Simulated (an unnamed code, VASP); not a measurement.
# Cross-check of PdPt22 (S3(112) boundary in fcc Pt with Pd (substitutional)) between VASP and the unnamed code, part 2 of 2

Wanted: the spread between two codes on one cell, functional and k mesh. Of the first pair: The structure shown is the start of the unnamed-code relaxation below; VASP solves that cell, so the two are compared at the walk's first step.

VASP 6.6.1 and the unnamed code.

So far: Starting point; the unnamed code: relaxation, PBE.

### 3. VASP: single point, PBE, start cell, pair 1

Level of this step: PBE; plane waves and PAW (Pt, Pd) (VASP).

The same cell, functional, mesh and smearing now go to VASP, with its own data sets.

Lines of VASP's logs that name or quote its potential files are left out.

Input file INCAR:

```
SYSTEM = PdPt22
PREC = Accurate
ENCUT = 400
EDIFF = 1E-06
NELM = 120
ISMEAR = -1
SIGMA = 0.1
LREAL = .FALSE.
ALGO = Normal
GGA = PE
NBANDS = 142
LASPH = .TRUE.
LORBIT = 11
LWAVE = .FALSE.
LCHARG = .FALSE.
ISIF = 2
GGA_COMPAT = .FALSE.
KPAR = 4
```

Input file POSCAR:

```
PdPt22
1.0
    2.7731313745      0.0000000000      0.0000000000
    0.0000000000      6.7927568571      0.0000000000
    0.0000000000      0.0000000000     29.4122836744
Pt Pd
22 1
Direct
    0.0000000000      0.3333332913      0.1699970004
    0.5000000000      0.0000000000      0.1972146762
    0.0000000000      0.6666667298      0.2244323519
    0.5000000000      0.3333332913      0.2516500277
    0.0000000000      0.0000000000      0.2788677034
    0.5000000000      0.6666667298      0.3060853791
    0.0000000000      0.3333332913      0.3333030549
    0.5000000000      0.0000000000      0.3605207646
    0.0000000000      0.6666667298      0.3877384404
    0.5000000000      0.3333332913      0.4149561161
    0.0000000000      0.6666667298      0.4966091434
    0.5000000000      0.0000000000      0.5238268191
    0.0000000000      0.3333332913      0.5510444949
    0.5000000000      0.6666667298      0.5782621706
    0.0000000000      0.0000000000      0.6054798464
    0.5000000000      0.3333332913      0.6326975221
    0.0000000000      0.6666667298      0.6599151978
    0.5000000000      0.0000000000      0.6871328736
    0.0000000000      0.3333332913      0.7143505493
    0.5000000000      0.6666667298      0.7415682591
    0.0000000000      0.0000000000      0.7687859348
    0.5000000000      0.3333332913      0.7960036106
    0.0000000000      0.0000000000      0.4421737919
```

Input file KPOINTS:

```
Automatic mesh
0
Gamma
8 4 1
0 0 0
```

The projector-augmented-wave data sets are Pt and Pd (PBE family, release 64).

The run is started by

```bash
> mpirun -np 4 vasp_std
```

Numbers of over 12 decimals in the logs are rounded to 6 here.

The log of the run:

```text
[banner, memory and clock lines left out]
running    4 mpi-ranks, on    1 nodes
 distrk:  each k-point on    1 cores,    4 groups
 distr:  one band on    1 cores,    1 groups

 POSCAR found type information on POSCAR PtPd
 POSCAR found :  2 types and      23 ions
|                                                                             |
|               ----> ADVICE to this user running VASP <----                  |
|                                                                             |
|     You have a (more or less) 'large supercell' and for larger cells it     |
|     might be more efficient to use real-space projection operators.         |
|     Therefore, try LREAL= Auto in the INCAR file.                           |
|     Mind: For very accurate calculation, you might also keep the            |
|     reciprocal projection scheme (i.e. LREAL=.FALSE.).                      |
|                                                                             |

 LDA part: xc-table for (Slater+PW92), standard interpolation
 POSCAR, INCAR and KPOINTS ok, starting setup
 FFT: planning ... GRIDC
 FFT: planning ... GRID_SOFT
 FFT: planning ... GRID
 WAVECAR not read
 entering main loop
       N       E                     dE             d eps       ncg     rms          rms(c)
DAV:   1     0.132440893066E+04    0.13244E+04   -0.97313E+04  4308   0.121E+03
DAV:   2    -0.713439263638E+02   -0.13958E+04   -0.13039E+04  4780   0.288E+02
DAV:   3    -0.140730405768E+03   -0.69386E+02   -0.62800E+02  5088   0.567E+01
DAV:   4    -0.143129971815E+03   -0.23996E+01   -0.23626E+01  5202   0.102E+01
DAV:   5    -0.143198442068E+03   -0.68470E-01   -0.68406E-01  5138   0.180E+00    0.530E+01
DAV:   6    -0.152314414715E+03   -0.91160E+01   -0.52241E+01  4748   0.334E+01    0.539E+01
DAV:   7    -0.263907022896E+03   -0.11159E+03   -0.11499E+02  6048   0.817E+01    0.909E+01
DAV:   8    -0.168908696494E+03    0.94998E+02   -0.11851E+02  5858   0.491E+01    0.496E+01
DAV:   9    -0.265335439845E+03   -0.96427E+02   -0.16131E+02  6838   0.107E+02    0.922E+01
DAV:  10    -0.187945095891E+03    0.77390E+02   -0.11169E+02  5286   0.366E+01    0.549E+01
DAV:  11    -0.184810782867E+03    0.31343E+01   -0.55302E+01  4954   0.425E+01    0.507E+01
DAV:  12    -0.143923612436E+03    0.40887E+02   -0.72824E+01  5044   0.444E+01    0.278E+01
DAV:  13    -0.136168805342E+03    0.77548E+01   -0.26582E+01  4704   0.185E+01    0.159E+01
DAV:  14    -0.134968681870E+03    0.12001E+01   -0.87405E+00  4772   0.129E+01    0.111E+01
[...]
DAV:  40    -0.134086749127E+03   -0.12019E-04   -0.32392E-06  2630   0.515E-03    0.953E-03
DAV:  41    -0.134086757257E+03   -0.81301E-05   -0.11203E-06  2708   0.356E-03    0.633E-03
DAV:  42    -0.134086761910E+03   -0.46535E-05   -0.61461E-07  2576   0.216E-03    0.475E-03
DAV:  43    -0.134086775156E+03   -0.13245E-04   -0.22395E-06  2732   0.454E-03    0.731E-03
DAV:  44    -0.134086777441E+03   -0.22850E-05   -0.20611E-07  2616   0.144E-03    0.584E-03
DAV:  45    -0.134086780350E+03   -0.29087E-05   -0.21161E-07  2556   0.202E-03    0.619E-03
DAV:  46    -0.134086786060E+03   -0.57108E-05   -0.89957E-07  2704   0.267E-03    0.896E-03
DAV:  47    -0.134086786647E+03   -0.58603E-06   -0.49322E-07  2588   0.180E-03
   1 F= -.13408679E+03 E0= -.13340317E+03  d E =-.136724E+01
```

OUTCAR, selected parts (step 3):

```text
ion  position               nearest neighbor table
   1  0.000  0.333  0.170-   2 2.77   2 2.77   4 2.77   4 2.77   3 2.77
   2  0.500  0.000  0.197-   3 2.77   3 2.77   4 2.77   1 2.77   1 2.77   5 2.77   5 2.77
   3  0.000  0.667  0.224-   5 2.77   2 2.77   2 2.77   6 2.77   6 2.77   1 2.77   4 2.77   4 2.77

  LATTYP: Found a simple orthorhombic cell.
 ALAT       =     2.7731313745
 B/A-ratio  =     2.4494897427
 C/A-ratio  =    10.6061631068

 Subroutine GETGRP returns: Found  2 space group operations
 (whereof  2 operations were pure point group operations)

The static configuration has the point symmetry C_1h.

 Found     15 irreducible k-points:

   k-points           NKPTS =     15   k-points in BZ     NKDIM =     15   number of bands    NBANDS=    142

   dimension x,y,z NGX =    18 NGY =   48 NGZ =  192
   dimension x,y,z NGXF=    36 NGYF=   96 NGZF=  384

   ENCUT  =  400.0 eV  29.40 Ry    5.42 a.u.   4.52 11.08 47.96*2*pi/ulx,y,z

   NELECT =     230.0000    total number of electrons

 k-points in reciprocal lattice and weights: Automatic mesh
   0.00000000  0.00000000  0.00000000       0.031
   0.12500000  0.00000000  0.00000000       0.062
   0.25000000  0.00000000  0.00000000       0.062
   0.37500000  0.00000000  0.00000000       0.062
   0.50000000  0.00000000  0.00000000       0.031
   0.00000000  0.25000000  0.00000000       0.062
   0.12500000  0.25000000  0.00000000       0.125
   0.25000000  0.25000000  0.00000000       0.125
   0.37500000  0.25000000  0.00000000       0.125
[...]
0.37500000  0.50000000  0.00000000       0.062
   0.50000000  0.50000000  0.00000000       0.031

 average (electrostatic) potential at core
       1 -68.4517       2 -68.8042       3 -69.0496       4 -69.3156       5 -69.2488
       6 -69.2446       7 -69.3266       8 -69.2750       9 -69.0207      10 -68.7703
      11 -68.7389      12 -69.1316      13 -69.0238      14 -69.3136      15 -69.2998
      16 -69.3017      17 -69.2743      18 -69.2601      19 -69.3002      20 -69.0387
      21 -68.8054      22 -68.4560      23 -75.5623

 E-fermi :   4.8737

 k-point     1 :       0.0000    0.0000    0.0000
  band No.  band energies     occupation
    ...
    118       4.8618      1.05989
    119       4.8849      0.94432
    120       4.9329      0.71248
    121       4.9700      0.55293
    122       4.9798      0.51431
    123       5.1321      0.14045
    124       5.1587      0.10937
    125       5.1773      0.09169
    126       5.2461      0.04717
    127       5.2827      0.03294
    ...

 k-point     2 :       0.1250    0.0000    0.0000
  band No.  band energies     occupation
    ...
    117       4.6286      1.84136
    118       4.7234      1.63624
    119       4.8280      1.22496
    120       4.9211      0.76739
    121       4.9753      0.53178
    122       5.0404      0.31775
    123       5.0499      0.29326
    124       5.2647      0.03930
    125       5.3011      0.02749
    126       5.5790      0.00173
    ...

 k-point     3 :       0.2500    0.0000    0.0000
  band No.  band energies     occupation
    ...
    115       4.6877      1.73072
    116       4.7234      1.63615
    117       4.7532      1.53893
    118       4.8137      1.29147
    119       4.8867      0.93536
    120       4.9907      0.47390
    121       5.5858      0.00161
    122       5.8282      0.00014
    123       5.9268      0.00005
    124       6.0792      0.00001
    ...

  Total        0.4044717     -2.2065824      6.0165190      0.0000000     -0.5774773      0.0000000
  in kB        1.1696433     -6.3809518     17.3984524      0.0000000     -1.6699376      0.0000000
  external PRESSURE =       4.0623813 kB  Pullay stress =       0.0000000 kB

  energy-cutoff  :      400.00
  volume of cell :      554.05
      direct lattice vectors                 reciprocal lattice vectors
     2.773131375  0.000000000  0.000000000     0.360603183  0.000000000  0.000000000
     0.000000000  6.792756857  0.000000000     0.000000000  0.147215633  0.000000000
     0.000000000  0.000000000 29.412283674     0.000000000  0.000000000  0.033999400

 POSITION                                       TOTAL-FORCE (eV/Angst)
 -----------------------------------------------------------------------------------
      0.00000      2.26425      5.00000         0.000000     -0.245807      0.488795
      1.38657      0.00000      5.80053         0.000000     -0.155929     -0.506930
      0.00000      4.52851      6.60107         0.000000      0.168725     -1.031592
      1.38657      2.26425      7.40160         0.000000      0.327936     -0.095669
      0.00000      0.00000      8.20214         0.000000     -0.115685      0.033325
      1.38657      4.52851      9.00267         0.000000      0.074353      0.100128
      0.00000      2.26425      9.80320         0.000000     -0.024488     -0.076172
      1.38657      0.00000     10.60374         0.000000     -0.177869      0.253931
      0.00000      4.52851     11.40427         0.000000     -0.255685      1.138670
      1.38657      2.26425     12.20481         0.000000      0.599087      0.621590
      0.00000      4.52851     14.60641         0.000000     -0.588824     -0.801794
      1.38657      0.00000     15.40694         0.000000      0.673372     -0.497326
      0.00000      2.26425     16.20748         0.000000     -0.060352     -0.973672
      1.38657      4.52851     17.00801         0.000000     -0.378913     -0.191149
      0.00000      0.00000     17.80855         0.000000      0.090872      0.010715
      1.38657      2.26425     18.60908         0.000000      0.018658      0.262746
      0.00000      4.52851     19.40961         0.000000     -0.021293     -0.262197
      1.38657      0.00000     20.21015         0.000000     -0.133286     -0.126469
      0.00000      2.26425     21.01068         0.000000      0.346995      0.138814
      1.38657      4.52851     21.81122         0.000000      0.183587      1.093767
      0.00000      0.00000     22.61175         0.000000     -0.173625      0.489940
      1.38657      2.26425     23.41228         0.000000     -0.248047     -0.508806
      0.00000      0.00000     13.00534         0.000000      0.096219      0.439356
 -----------------------------------------------------------------------------------
    total drift:                                0.000000      0.000101     -0.000377

  FREE ENERGIE OF THE ION-ELECTRON SYSTEM (eV)
  ---------------------------------------------------
  free  energy   TOTEN  =      -134.0867866465 eV

  energy  without entropy=     -132.7195482008  energy(sigma->0) =     -133.40316742

 total charge
# of ion       s       p       d       tot
------------------------------------------
    1        0.621   0.355   8.049   9.025
    2        0.630   0.468   8.014   9.112
    3        0.637   0.530   7.998   9.166
    4        0.635   0.606   8.024   9.265
    5        0.635   0.602   8.046   9.284
    6        0.633   0.604   8.044   9.282
    7        0.637   0.609   8.028   9.274
    8        0.645   0.599   8.019   9.263
    9        0.628   0.535   8.006   9.169
   10        0.617   0.462   8.020   9.100
   11        0.606   0.439   8.013   9.058
   12        0.644   0.558   7.997   9.199
   13        0.634   0.528   8.010   9.172
   14        0.638   0.612   8.026   9.276
   15        0.642   0.611   8.040   9.292
   16        0.636   0.611   8.037   9.283
   17        0.637   0.608   8.043   9.288
   18        0.636   0.604   8.044   9.284
   19        0.634   0.606   8.026   9.266
   20        0.638   0.529   8.001   9.168
   21        0.630   0.469   8.014   9.112
   22        0.621   0.355   8.049   9.025
   23        0.465   0.468   8.443   9.376
--------------------------------------------------
tot         14.380  12.367 184.992 211.739

[... 3 further parts left out ...]
```

### 4. Differences

Known differences besides the potentials themselves: the data sets hold 414 valence electrons in the unnamed code (on its PAW soft_1 files) and 230 in VASP; the cutoff is 420 eV in the unnamed code and 400 eV in VASP. Total energies have different zeros and are not compared.

Forces on 9 of the 23 atoms, those with the largest forces and the largest differences (eV/Å; atoms numbered as in POSCAR):

```tsv
atom	unnamed code x, y, z	VASP x, y, z
Pt2	0.000, -0.162, -0.529	0.000, -0.156, -0.507
Pt3	0.000, 0.170, -1.051	0.000, 0.169, -1.032
Pt9	0.000, -0.260, 1.156	0.000, -0.256, 1.139
Pt10	0.000, 0.607, 0.640	0.000, 0.599, 0.622
Pt11	0.000, -0.599, -0.816	0.000, -0.589, -0.802
Pt12	0.000, 0.683, -0.506	0.000, 0.673, -0.497
Pt13	0.000, -0.059, -0.991	0.000, -0.060, -0.974
Pt20	0.000, 0.185, 1.113	0.000, 0.184, 1.094
Pt21	0.000, -0.180, 0.512	0.000, -0.174, 0.490
```

The forces differ by 7.5 meV/Å r.m.s., which is 2.1 % of the r.m.s. force of 0.365 eV/Å (both taken over all components).

### 5. The unnamed code: relaxation, PBE

This run makes the geometry at which the two programs are then compared.

The structure compared here is the end of the unnamed-code relaxation.

This is the run of step 2 again, met here at its other cell.

### 6. VASP: single point, PBE, relaxed atoms in a fixed cell, pair 2

The same cell, functional, mesh and smearing now go to VASP, with its own data sets.

INCAR is that of step 3.

Input file POSCAR:

```
PdPt22
1.0
    2.7731313745      0.0000000000      0.0000000000
    0.0000000000      6.7927568571      0.0000000000
    0.0000000000      0.0000000000     29.4122836744
Pt Pd
22 1
Direct
    0.0000000000      0.3333333333      0.1699970004
    0.5000000000      0.0000000000      0.1972146786
    0.0000000000      0.6666666667      0.2244323569
    0.5000000000      0.3333333333      0.2516500351
    0.0000000000      0.9924149798      0.2808712628
    0.5000000000      0.6621855237      0.3104435572
    0.0000000000      0.3275522485      0.3348398225
    0.5000000000      0.9927963287      0.3648280528
    0.0000000000      0.6693278543      0.3971088555
    0.5000000000      0.3337563006      0.4167446220
    0.0000000000      0.5020137018      0.4853455132
    0.5000000000      0.8295119720      0.5158001128
    0.0000000000      0.1623500782      0.5379588098
    0.5000000000      0.4915338356      0.5684416030
    0.0000000000      0.8294906396      0.5984690655
    0.5000000000      0.1647191254      0.6240460037
    0.0000000000      0.4964437883      0.6528681160
    0.5000000000      0.8235615671      0.6815482732
    0.0000000000      0.1662219536      0.7061135083
    0.5000000000      0.4897788925      0.7423768100
    0.0000000000      0.8132188438      0.7655528407
    0.5000000000      0.1404626778      0.7860615886
    0.0000000000      0.0097394641      0.4484139313
```

KPOINTS is that of step 3.

The run is started by

```bash
> mpirun -np 4 vasp_std
```

The log of the run:

```text
[banner, memory and clock lines left out]
running    4 mpi-ranks, on    1 nodes
[...]
[... a notice as in an earlier step ...]

 LDA part: xc-table for (Slater+PW92), standard interpolation
 POSCAR, INCAR and KPOINTS ok, starting setup
[...]
entering main loop
       N       E                     dE             d eps       ncg     rms          rms(c)
DAV:   1     0.132379261257E+04    0.13238E+04   -0.97331E+04  4308   0.121E+03
DAV:   2    -0.723521904509E+02   -0.13961E+04   -0.13010E+04  4784   0.288E+02
DAV:   3    -0.141958811804E+03   -0.69607E+02   -0.63194E+02  5032   0.570E+01
DAV:   4    -0.144356490332E+03   -0.23977E+01   -0.23530E+01  5184   0.102E+01
[...]
DAV:  48    -0.135293671550E+03   -0.26674E-05   -0.17509E-07  2566   0.126E-03    0.142E-03
DAV:  49    -0.135293672681E+03   -0.11316E-05   -0.95715E-08  2624   0.104E-03    0.157E-03
DAV:  50    -0.135293673376E+03   -0.69438E-06   -0.87425E-08  2530   0.655E-04
   1 F= -.13529367E+03 E0= -.13463419E+03  d E =-.131897E+01
```

OUTCAR, selected parts (step 6):

```text
  Total       -2.9094354     -5.5082765     -1.3863352      0.0000000      0.6065739      0.0000000
  in kB       -8.4134486    -15.9287266     -4.0089772      0.0000000      1.7540786      0.0000000
  external PRESSURE =      -9.4503841 kB  Pullay stress =       0.0000000 kB

 POSITION                                       TOTAL-FORCE (eV/Angst)
 -----------------------------------------------------------------------------------
      0.00000      2.26425      5.00000         0.000000     -0.222163      0.500638
      1.38657      0.00000      5.80053         0.000000     -0.172666     -0.147319
      0.00000      4.52850      6.60107         0.000000      0.208561     -0.594376
      1.38657      2.26425      7.40160         0.000000      0.192522      0.281184
      0.00000      6.74123      8.26107         0.000000     -0.002603     -0.001764
      1.38657      4.49807      9.13085         0.000000     -0.000382     -0.002047
      0.00000      2.22498      9.84840         0.000000      0.003616     -0.001662
      1.38657      6.74382     10.73043         0.000000      0.002332     -0.001611
      0.00000      4.54658     11.67988         0.000000     -0.006442     -0.004592
      1.38657      2.26713     12.25741         0.000000      0.001850      0.000127
      0.00000      3.41006     14.27512         0.000000     -0.003096      0.004508
      1.38657      5.63467     15.17086         0.000000      0.002469      0.005500
      0.00000      1.10280     15.82260         0.000000     -0.000862      0.005221
      1.38657      3.33887     16.71917         0.000000     -0.000857     -0.002030
[...]
-----------------------------------------------------------------------------------
    total drift:                                0.000000     -0.000155     -0.000006

  FREE ENERGIE OF THE ION-ELECTRON SYSTEM (eV)
  ---------------------------------------------------
  free  energy   TOTEN  =      -135.2936733756 eV

  energy  without entropy=     -133.9747078087  energy(sigma->0) =     -134.63419059

[... 2 parts as in an earlier step ...]

[... 1 further part left out ...]
[key lines of the parts left out:]
E-fermi :   4.8458
```

### 7. Side by side

What differs besides the data sets and the points named for the pairs above, as far as they apply: the data sets hold 414 valence electrons in the unnamed code (on its PAW soft_1 files) and 230 in VASP. Total energies have different zeros and are not compared.

Forces on 7 of the 23 atoms, those with the largest forces and the largest differences (eV/Å; atoms numbered as in POSCAR):

```tsv
atom	unnamed code x, y, z	VASP x, y, z
Pt1	0.000, -0.224, 0.486	0.000, -0.222, 0.501
Pt2	0.000, -0.180, -0.168	0.000, -0.173, -0.147
Pt3	0.000, 0.211, -0.612	0.000, 0.209, -0.594
Pt4	0.000, 0.195, 0.287	0.000, 0.193, 0.281
Pt20	0.000, 0.000, 0.001	0.000, 0.003, -0.009
Pt21	0.000, 0.001, 0.000	0.000, 0.004, -0.021
Pt22	0.000, 0.001, -0.001	0.000, 0.000, -0.021
```

The forces differ by 5.6 meV/Å r.m.s., which is 5.0 % of the r.m.s. force of 0.112 eV/Å (both taken over all components).

### 8. Summary of results

* r.m.s. force difference (single point, PBE, start cell, pair 1): 2.1 % of the r.m.s. force
* r.m.s. force difference (single point, PBE, relaxed atoms in a fixed cell, pair 2): 5.6 meV/Å

The r.m.s. force difference is 2.1 % of the r.m.s. force (single point, PBE, start cell, pair 1), within the 3 % picked in this series as the mark of a large difference. The data sets hold unlike numbers of valence electrons (414 in the unnamed code and 230 in VASP), so part of the differences may come from the potentials. Such differences can come from data sets, numerical settings and the points named under the comparisons, not from the functional's error against experiment.

[Lines on the potential files, build, host, timing and source positions are cut from VASP's logs without a mark.]

[Logs are printed without paths, hosts, clocks, repeated set-up lines and the standing remarks that a program may print on its own settings, such as how far it seeks lower states.]

[Hosts, paths, dates, database ids (printed as entryN), source tags and the programs' standing remarks are cut or masked in the printed files.]

[VASP runs that did not converge can be left out without a line of their own.]
